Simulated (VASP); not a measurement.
All values below come from PBEsol GGA, VASP's PBE PAW potentials (set 64) (plane waves; VASP).

The input files of a VASP run:

### POSCAR
```
Cs2O
1
    2.0598306862     1.1892437938     6.7432399594
   -2.0598306862     1.1892437938     6.7432399594
    0.0000000000    -2.3784875877     6.7432399594
Cs O
2 1
Direct
  0.2584971857   0.2584971857   0.2584971857
  0.7415028143   0.7415028143   0.7415028143
  0.0000000000   0.0000000000   0.0000000000
```

### KPOINTS
```
Automatic mesh
0
Gamma
11 11 11
0 0 0
```

INCAR:
```
NEDOS = 1001   # DOS grid
ISMEAR = 0
LMAXMIX = 4   # l cut-off of mixed one-centre charges
EDIFF = 1E-7   # SCF stop (eV)
LREAL = .FALSE.   # projection in real space or not
NBANDS = 48
SYSTEM = Cs2O
PREC = Accurate
SIGMA = 0.01   # width (eV)
LASPH = .TRUE.   # aspherical one-centre terms
LOPTICS = .TRUE.
LWAVE = .FALSE.
ENCUT = 520   # plane-wave cut-off (eV)
LCHARG = .FALSE.
ALGO = Normal   # blocked Davidson
CSHIFT = 0.1
GGA = PS   # PBEsol
NELM = 100   # most electronic steps
```

POTCAR, in this order: Cs_sv O (PBE.64 set). Program: vasp_std.

Problem. What will the output report for the number of irreducible k-points (NKPTS), largest plane-wave count, number of space-group operations, FFT grid (NGX, NGY, NGZ)?

Solution. 
number of irreducible k-points (NKPTS): 146
largest plane-wave count: 2713
number of space-group operations: 12
FFT grid (NGX, NGY, NGZ): 54 × 54 × 54

The structure comes from a computed database's Cs2O entry (R-3m); how it stands against other phases isn't given here. It was relaxed first.
